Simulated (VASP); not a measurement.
# SrTiO3 in VASP: how settings move the PBE single point, part 2 of 2

VASP 6.6.1, plane waves, PAW; reference level PBE.

### Step 5. Try 3

Input file INCAR:

```
ENCUT = 520.000000
SIGMA = 0.020000
EDIFF = 1.00e-07
GGA = PE
PREC = Accurate
IBRION = -1
ISIF = 2
ISMEAR = -1
NBANDS = 28
NELM = 120
NSW = 0
LASPH = .TRUE.
LCHARG = .FALSE.
LWAVE = .FALSE.
LREAL = .FALSE.
NELMDL = -12
IVDW = 11
```

Input file KPOINTS:

```
KPOINTS created by Atomic Simulation Environment
0
Gamma
6 6 6
0 0 0
```

Input file POSCAR:

```
Sr Ti O
 1.0000000000000000
     3.9849885316000000    0.0000000000000000    0.0000000000000000
     0.0000000000000000    3.9849885316000000    0.0000000000000000
     0.0000000000000000    0.0000000000000000    3.8623292521999999
 Sr  Ti  O
   1   1   3
Cartesian
  0.0000000000000000  0.0000000000000000  0.0000000000000000
  1.9924942657999998  1.9924942657999998  1.9311646260999999
  1.9924942657999998  1.9924942657999998  0.0000000000000000
  1.9924942657999998  0.0000000000000000  1.9311646260999999
  0.0000000000000000  1.9924942657999998  1.9311646260999999
```

Command:

```bash
mpirun -np 1 vasp_std
```

Printed to the terminal (iteration lines stand in OSZICAR):

```text
POSCAR found type information on POSCAR SrTiO
 POSCAR found :  3 types and       5 ions
 LDA part: xc-table for (Slater+PW92), standard interpolation
 POSCAR, INCAR and KPOINTS ok, starting setup
 FFT: planning ... GRIDC
 FFT: planning ... GRID_SOFT
 FFT: planning ... GRID
 WAVECAR not read
 entering main loop
```

OSZICAR:

```text
N       E                     dE             d eps       ncg     rms          rms(c)
DAV:   1     0.433673407885E+03    0.43367E+03   -0.21429E+04  2240   0.159E+03
DAV:   2    -0.400048727188E+01   -0.43767E+03   -0.41795E+03  2556   0.441E+02
DAV:   3    -0.483235798010E+02   -0.44323E+02   -0.44023E+02  3160   0.134E+02
DAV:   4    -0.504312030030E+02   -0.21076E+01   -0.21035E+01  3344   0.249E+01
DAV:   5    -0.504920351032E+02   -0.60832E-01   -0.60821E-01  3048   0.355E+00
DAV:   6    -0.504935553442E+02   -0.15202E-02   -0.15202E-02  3344   0.464E-01
DAV:   7    -0.504935706283E+02   -0.15284E-04   -0.15284E-04  3052   0.553E-02
DAV:   8    -0.504935710219E+02   -0.39360E-06   -0.39353E-06  3316   0.661E-03
DAV:   9    -0.504935710249E+02   -0.29790E-08   -0.30145E-08  2084   0.826E-04
DAV:  10    -0.504935710252E+02   -0.30786E-09   -0.33348E-09  2076   0.308E-04
DAV:  11    -0.504935710253E+02   -0.12369E-09   -0.15217E-09  1612   0.193E-04
DAV:  12    -0.504935710255E+02   -0.20873E-09   -0.81273E-10  1592   0.135E-04    0.257E+01
DAV:  13    -0.401807591918E+02    0.10313E+02   -0.54539E+01  3152   0.635E+01    0.139E+01
DAV:  14    -0.401693127538E+02    0.11446E-01   -0.82281E+00  2908   0.214E+01    0.105E+01
DAV:  15    -0.401119452380E+02    0.57368E-01   -0.13690E+00  2752   0.115E+01    0.315E+00
DAV:  16    -0.400909099208E+02    0.21035E-01   -0.28986E-01  2876   0.428E+00    0.127E+00
DAV:  17    -0.400798422339E+02    0.11068E-01   -0.88293E-02  2884   0.222E+00    0.630E-01
DAV:  18    -0.400758668377E+02    0.39754E-02   -0.17775E-02  3536   0.132E+00    0.171E-01
DAV:  19    -0.400758219393E+02    0.44898E-04   -0.12417E-03  2644   0.325E-01    0.134E-01
DAV:  20    -0.400757933784E+02    0.28561E-04   -0.18086E-04  3624   0.117E-01    0.792E-02
DAV:  21    -0.400757587316E+02    0.34647E-04   -0.34398E-04  2748   0.161E-01    0.230E-02
DAV:  22    -0.400757626035E+02   -0.38719E-05   -0.33500E-05  2976   0.494E-02    0.179E-02
DAV:  23    -0.400757613313E+02    0.12722E-05   -0.96535E-06  3120   0.313E-02    0.158E-02
DAV:  24    -0.400757605093E+02    0.82201E-06   -0.53824E-06  2652   0.261E-02    0.241E-03
DAV:  25    -0.400757606477E+02   -0.13843E-06   -0.50112E-07  2860   0.513E-03    0.141E-03
DAV:  26    -0.400757606027E+02    0.45012E-07   -0.52603E-08  1432   0.264E-03
   1 F= -.40956937E+02 E0= -.40956937E+02  d E =-.262242E-11
```

Parts of OUTCAR:

```text
k-points           NKPTS =     40   k-points in BZ     NKDIM =     40   number of bands    NBANDS=     28

   NELECT =      40.0000    total number of electrons

   dimension x,y,z NGX =    30 NGY =   30 NGZ =   30
   dimension x,y,z NGXF=    60 NGYF=   60 NGZF=   60

  energy-cutoff  :      520.00
  volume of cell :       61.33
      direct lattice vectors                 reciprocal lattice vectors
     3.984988532  0.000000000  0.000000000     0.250941751  0.000000000  0.000000000
     0.000000000  3.984988532  0.000000000     0.000000000  0.250941751  0.000000000
     0.000000000  0.000000000  3.862329252     0.000000000  0.000000000  0.258911122

 k-points in reciprocal lattice and weights: KPOINTS created by Atomic Simulation Env
   0.00000000  0.00000000  0.00000000       0.005
   0.16666667  0.00000000  0.00000000       0.019
   0.33333333  0.00000000  0.00000000       0.019
   0.50000000  0.00000000  0.00000000       0.009
   0.16666667  0.16666667  0.00000000       0.019
   0.33333333  0.16666667  0.00000000       0.037
   0.50000000  0.16666667  0.00000000       0.019
   0.33333333  0.33333333  0.00000000       0.019
[... 32 more k-points ...]

 E-fermi :   4.3927

 k-point     1 :       0.0000    0.0000    0.0000
  band No.  band energies     occupation
      1     -52.6566      2.00000
      2     -28.9556      2.00000
      3     -28.9002      2.00000
      4     -28.8785      2.00000
      5     -28.8785      2.00000
      6     -13.4153      2.00000
      7     -12.4944      2.00000
      8     -12.3690      2.00000
      9     -10.9500      2.00000
     10     -10.9500      2.00000
     11     -10.9104      2.00000
     12       1.0720      2.00000
     13       1.0720      2.00000
     14       1.2337      2.00000
     15       2.7720      2.00000
     16       2.7720      2.00000
     17       2.8812      2.00000
     18       3.5480      2.00000
     19       3.5480      2.00000
     20       3.5726      2.00000
     21       5.6926      0.00000
     22       5.7464      0.00000
     23       5.7464      0.00000
     24       7.9061      0.00000
     25       8.1330      0.00000
     26       9.1592      0.00000
     27       9.4393      0.00000
     28       9.9006      0.00000

[... the tables of k-points 2 to 40 left out ...]

  Total      -1.89234    -1.89234     0.79295     0.00000     0.00000     0.00000
  in kB     -49.43185   -49.43185    20.71338     0.00000     0.00000     0.00000
  external pressure =      -26.05 kB  Pullay stress =        0.00 kB

 POSITION                                       TOTAL-FORCE (eV/Angst)
 -----------------------------------------------------------------------------------
      0.00000      0.00000      0.00000         0.000000      0.000000      0.000000
      1.99249      1.99249      1.93116         0.000000      0.000000      0.000000
      1.99249      1.99249      0.00000         0.000000      0.000000      0.000000
      1.99249      0.00000      1.93116         0.000000      0.000000      0.000000
      0.00000      1.99249      1.93116         0.000000      0.000000      0.000000
 -----------------------------------------------------------------------------------
    total drift:                                0.000000      0.000000     -0.000000

  FREE ENERGIE OF THE ION-ELECTRON SYSTEM (eV)
  ---------------------------------------------------
  free  energy   TOTEN  =       -40.9569371893 eV

  energy  without entropy=      -40.9569371893  energy(sigma->0) =      -40.95693719
```

Wall time 1.7 min (1 MPI rank of Intel Xeon Platinum 8488C, shared host); peak memory 0.22 GiB.

Changed: NELMDL = -12, IVDW = 11. The run ends normally. Its total energy is on another scale than the reference's; the pressure goes from -0.1 to -2.6 GPa. The dispersion term adds attraction between the atoms and leaves the bands as they are.

### Step 6. Try 4

Input file INCAR:

```
ENCUT = 520.000000
SIGMA = 0.020000
EDIFF = 1.00e-07
GGA = PE
PREC = Accurate
IBRION = -1
ISIF = 2
ISMEAR = -1
NBANDS = 28
NSW = 0
LASPH = .TRUE.
LCHARG = .FALSE.
LWAVE = .FALSE.
LREAL = .FALSE.
NELM = 52
ISPIN = 2
MAGMOM = 1.0 1.0 1.0 1.0
```

Input file KPOINTS:

```
KPOINTS created by Atomic Simulation Environment
0
Gamma
6 6 6
0 0 0
```

Input file POSCAR:

```
Sr Ti O
 1.0000000000000000
     3.9849885316000000    0.0000000000000000    0.0000000000000000
     0.0000000000000000    3.9849885316000000    0.0000000000000000
     0.0000000000000000    0.0000000000000000    3.8623292521999999
 Sr  Ti  O
   1   1   3
Cartesian
  0.0000000000000000  0.0000000000000000  0.0000000000000000
  1.9924942657999998  1.9924942657999998  1.9311646260999999
  1.9924942657999998  1.9924942657999998  0.0000000000000000
  1.9924942657999998  0.0000000000000000  1.9311646260999999
  0.0000000000000000  1.9924942657999998  1.9311646260999999
```

Command:

```bash
mpirun -np 1 vasp_std
```

Standard output, without the iteration lines:

```text
POSCAR found type information on POSCAR SrTiO
 POSCAR found :  3 types and       5 ions
 -----------------------------------------------------------------------------
|                                                                             |
|     EEEEEEE  RRRRRR   RRRRRR   OOOOOOO  RRRRRR      ###     ###     ###     |
|     E        R     R  R     R  O     O  R     R     ###     ###     ###     |
|     E        R     R  R     R  O     O  R     R     ###     ###     ###     |
|     EEEEE    RRRRRR   RRRRRR   O     O  RRRRRR       #       #       #      |
|     E        R   R    R   R    O     O  R   R                               |
|     E        R    R   R    R   O     O  R    R      ###     ###     ###     |
|     EEEEEEE  R     R  R     R  OOOOOOO  R     R     ###     ###     ###     |
|                                                                             |
|     ERROR: You have set 4 value(s) for MAGMOM; however for                  |
|     spin-polarized calculations (ISPIN=2), MAGMOM has to be a list of       |
|     NIONS values. NIONS=5 in your calculation.                              |
|                                                                             |
|       ---->  I REFUSE TO CONTINUE WITH THIS SICK JOB ... BYE!!! <----       |
|                                                                             |
 -----------------------------------------------------------------------------

1
```

Wall time 0.8 s (1 MPI rank of Intel Xeon Platinum 8488C, shared host).

Changed: ISPIN = 2, MAGMOM = 1.0 1.0 1.0 1.0. Nothing is computed: VASP stops while setting up. Its message: «ERROR: You have set 4 value(s) for MAGMOM; however for spin-polarized calculations (ISPIN=2), MAGMOM has to be a list of NIONS values. NIONS=5 in your calculation. ---->  I REFUSE TO CONTINUE WITH THIS SICK JOB ... BYE!!! <----
»

MAGMOM must hold one value for every ion, and it holds fewer.

Fix: give one moment for each atom.

### Step 7. Comparison

The summary covers parts 1 to 2.

| run | changed | ending | energy change (meV/atom) | pressure (GPa) | gap on the mesh (eV; negative: overlap) | electronic steps | time | usable |
| --- | --- | --- | --- | --- | --- | --- | --- | --- |
| ref. | – | converged | 0 | -0.1 | 1.75 | 19 | 71 s | yes |
| 1 | ISMEAR = -5, SIGMA = 0.3, ISYM = -1, mesh 4×4×4 | converged | 3.4 | 0.0 | 1.73 | 18 | 100 s | no |
| 2 | NELECT = 40.1 | converged | – | 2.5 | – | 18 | 80 s | no |
| 3 | NELMDL = -12, IVDW = 11 | converged | – | -2.6 | 1.75 | 26 | 1.7 min | yes |
| 4 | ISPIN = 2, MAGMOM = 1.0 1.0 1.0 1.0 | refused | – | – | – | – | 0.8 s | no |

What this shows: Of 4 altered inputs, 1 gave no result, 2 ended normally on a faulty or unsound input, 1 gave usable results.
